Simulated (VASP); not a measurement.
An input for the unnamed code (written as the equivalent of a VASP run, and not itself run):

Unnamed-code input:
```yaml
crystal:
  lattice:
    - [0.0000000, 3.2689568, 3.2853016]
    - [3.2689568, 0.0000000, 3.2853016]
    - [3.2689568, 3.2689568, 0.0000000]
  atoms:
    - { symbol: Sn, position: [0.0000000, 0.0000000, 0.0000000] }
    - { symbol: Sn, position: [0.2500000, 0.2500000, 0.2500000] }
kpoints:
  mp_grid: { grid: [10, 10, 10] }
hamiltonian:
  xc: pbesol
  pseudopotentials: { kind: paw }
scf:
  occupations: { method: methfessel_paxton, width: 0.1 }
  max_iter: 100
relax:
  max_steps: 30
  f_tol: 0.01
output: { forces: true, stress: true, eigenvalues: true }
```

Problem. Translate this input to VASP (INCAR, KPOINTS, POSCAR, choice of POTCAR).

Solution. Several could match; the one computed here: 
### INCAR
```
LWAVE  =  .FALSE.
LASPH  =  .TRUE.
PREC  =  Accurate
SIGMA  =  0.1   # width (eV)
ALGO  =  Normal   # blocked Davidson
NELM  =  100
ISMEAR  =  1
EDIFF  =  1E-7   # SCF stop (eV)
ENCUT  =  480
EDIFFG  =  -0.01   # ionic stop
GGA  =  PS   # PBEsol
LMAXMIX  =  4   # l cut-off of mixed one-centre charges
LCHARG  =  .FALSE.
IBRION  =  2   # conjugate gradients
LREAL  =  .FALSE.
NSW  =  30   # most ionic steps
SYSTEM  =  Sn
ISIF  =  2   # forces and stress, cell fixed
```

**POSCAR**
```
Sn
1
    0.0000000000     3.2689568387     3.2853016229
    3.2689568387     0.0000000000     3.2853016229
    3.2689568387     3.2689568387     0.0000000000
Sn
2
Direct
  0.0000000000   0.0000000000   0.0000000000
  0.2500000000   0.2500000000   0.2500000000
```

KPOINTS:
```
Automatic mesh
0
gamma
10 10 10
0 0 0
```

POTCAR, in this order: Sn_d (PBE.64 set). Program: vasp_std.

The two are equivalent in intent, not identical: each code has its own PAW files, so the cut-off isn't converted (ENCUT is set for VASP's; basis.ecutwfc is left out, and the unnamed code then takes the one that its files recommend); the unnamed code stops its SCF on the density residual and VASP on the energy change (EDIFF).

The compound is Sn in the diamond structure, grey tin, stable below 13 °C. This cell was strained or had an atom moved on purpose.
